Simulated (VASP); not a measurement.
VASP runs on ZnCr₃C (a trial cell in the cubic-perovskite structure, space group Pm-3m) share one base input (PBE GGA, plane waves, VASP's PBE PAW potentials (set 64)) and change the settings named in each case.

### POSCAR
```
ZnCr3C
1.0
  3.9941610000   0.0000000000   0.0000000000
  0.0000000000   3.9941610000   0.0000000000
  0.0000000000   0.0000000000   3.9941610000
Zn C Cr
1 1 3
Cart
  0.0000000000   0.0000000000   0.0000000000
  1.9970805000   1.9970805000   1.9970805000
  0.0000000000   1.9970805000   1.9970805000
  1.9970805000   1.9970805000   0.0000000000
  1.9970805000   0.0000000000   1.9970805000
```

KPOINTS:
```
Automatic mesh
0
Gamma
5 5 5
0 0 0
```

**INCAR**
```
! general
SYSTEM  = ZnCr3C
PREC    = Accurate
ENCUT   = 520
LREAL   = .False.
LASPH   = .True.

! electronic loop
EDIFF   = 1E-6
NELM    = 100
ALGO    = Normal
LMAXMIX = 4

! smearing
ISMEAR  = 0
SIGMA   = 0.05

! functional
GGA     = PE

! spin
ISPIN   = 2
MAGMOM  = 0.0 0.0 3.0 3.0 3.0

! ions
ISIF    = 2

! output
LWAVE   = .False.
LCHARG  = .False.
LORBIT  = 10
```

POTCAR, in this order: Zn C Cr_pv (PBE.64 set). Program: vasp_std.

```json
[
 {"change": "base run", "E(σ→0) (eV/atom)": "-7.5854", "pressure (GPa)": "-7.94", "moment (μB)": "6.25", "−TS (eV)": "-0.0033"},
 {"change": "LDAU = .TRUE., LDAUJ = 0 0 0, LDAUL = 2 -1 2, LDAUTYPE = 2, LDAUU = 1.0 0 1.0", "E(σ→0) (eV/atom)": "-6.9971", "pressure (GPa)": "?", "moment (μB)": "?", "−TS (eV)": "-0.0027"},
 {"change": "LDAU = .TRUE., LDAUJ = 0 0 0, LDAUL = 2 -1 2, LDAUTYPE = 2, LDAUU = 2.0 0 2.0", "E(σ→0) (eV/atom)": "-6.4786", "pressure (GPa)": "3.90", "moment (μB)": "8.18", "−TS (eV)": "-0.0024"},
 {"change": "LDAU = .TRUE., LDAUJ = 0 0 0, LDAUL = 2 -1 2, LDAUTYPE = 2, LDAUU = 3.0 0 3.0", "E(σ→0) (eV/atom)": "-6.0223", "pressure (GPa)": "12.85", "moment (μB)": "9.47", "−TS (eV)": "-0.0034"},
 {"change": "LDAU = .TRUE., LDAUJ = 0 0 0, LDAUL = 2 -1 2, LDAUTYPE = 2, LDAUU = 4.0 0 4.0", "E(σ→0) (eV/atom)": "-5.6120", "pressure (GPa)": "16.24", "moment (μB)": "9.80", "−TS (eV)": "-0.0038"},
 {"change": "LDAU = .TRUE., LDAUJ = 0 0 0, LDAUL = 2 -1 2, LDAUTYPE = 2, LDAUU = 5.0 0 5.0", "E(σ→0) (eV/atom)": "-5.2313", "pressure (GPa)": "20.27", "moment (μB)": "10.29", "−TS (eV)": "-0.0025"},
 {"change": "LDAU = .TRUE., LDAUJ = 0 0 0, LDAUL = 2 -1 2, LDAUTYPE = 2, LDAUU = 6.0 0 6.0", "E(σ→0) (eV/atom)": "-4.8846", "pressure (GPa)": "26.67", "moment (μB)": "11.26", "−TS (eV)": "-0.0041"},
 {"change": "LDAU = .TRUE., LDAUJ = 0 0 0, LDAUL = 2 -1 2, LDAUTYPE = 2, LDAUU = 8.0 0 8.0", "E(σ→0) (eV/atom)": "-4.2809", "pressure (GPa)": "30.35", "moment (μB)": "11.60", "−TS (eV)": "-0.0010"},
 {"change": "LDAU = .TRUE., LDAUJ = 0 0 0, LDAUL = 2 -1 2, LDAUTYPE = 2, LDAUU = 5.0 0 5.0, LMAXMIX = 2", "E(σ→0) (eV/atom)": "-5.2313", "pressure (GPa)": "20.23", "moment (μB)": "10.28", "−TS (eV)": "-0.0025"}
]
```

Problem. Fill in the missing entries.

Solution. 
- LDAU = .TRUE., LDAUJ = 0 0 0, LDAUL = 2 -1 2, LDAUTYPE = 2, LDAUU = 1.0 0 1.0, pressure (GPa): -2.74
- LDAU = .TRUE., LDAUJ = 0 0 0, LDAUL = 2 -1 2, LDAUTYPE = 2, LDAUU = 1.0 0 1.0, moment (μB): 7.21

Energies of different potentials or functionals have different zeros. The moments were started parallel, and other spin orders were not tried in this run.

Left out are runs that ran out of time, are held back, or changed the cell or the kind of run, fixed moments of cells without a moment, rows past the twelfth, gaps on odd meshes, pressures of charged cells and columns that move by less than the noise.

The structure was generated: ZnCr3C was put into the cubic-perovskite type (Pm-3m), which need not be its known phase. The cell was not relaxed at this level.
